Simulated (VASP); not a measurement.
Relaxed, unreconstructed slabs of Ru (hcp). All values below come from PBE GGA, VASP's PBE PAW potentials (set 64) (plane waves; VASP).

Slab and bulk use different k-meshes, so the surface energy is good to a few per cent at best.

### Question
Order the faces (001) [8 atoms], (100) [8 atoms] by surface energy, lowest first.

### Answer
(001) [8 atoms] (2.59 J/m²), (100) [8 atoms] (3.00 J/m²)

### Question
And what are their work functions?

### Answer
(001) [8 atoms] 5.03 eV, (100) [8 atoms] 4.73 eV.

Runs of the series that failed, ran out of time, didn't relax or are held back are left out, and each face is given by its thickest slab.

The cell is a thin slab with vacuum, built from Ru (hcp).
